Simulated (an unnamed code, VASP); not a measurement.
## One calculation of Rb2TlBiCl6, two programs

```
Tl Bi Rb Cl
1.0
     0.00000    5.49637    5.49637
     5.49637    0.00000    5.49637
     5.49637    5.49637    0.00000
Tl Bi Rb Cl
1 1 2 6
Direct
  0.00000 0.00000 0.00000
  0.50000 0.50000 0.50000
  0.25000 0.25000 0.25000
  0.75000 0.75000 0.75000
  0.74770 0.25230 0.25230
  0.25230 0.74770 0.25230
  0.25230 0.74770 0.74770
  0.74770 0.25230 0.74770
  0.25230 0.25230 0.74770
  0.74770 0.74770 0.25230
```

The cell was built by a generator and needn't be a form met in nature.

Alike in both runs: task single point; functional r2SCAN; k mesh 4 × 4 × 4; no spin polarisation.

```csv
,VASP,unnamed code
version,VASP 6.6.1,unnamed code
potentials or method,"VASP PAW PBE potentials, release 64 (Tl_d, Bi_d, Rb_sv, Cl)",PAW plane waves
plane-wave cutoff (eV),520,500
occupations,"fermi-dirac, width 0.1 eV",fermi-dirac
valence electrons in the cell,88,88
```

The unnamed code gave:

* pressure (GPa): 1.8
* rms of the force components (eV/Å): 0.361

Estimate VASP's values.

pressure (GPa): 1.8; rms of the force components (eV/Å): 0.362.

Atom by atom the forces differ by 0.001 eV/Å (rms over components).

Caveats: the PAW data sets were made with another functional, which shifts forces and pressure a little (VASP). A k mesh can miss the band edges.
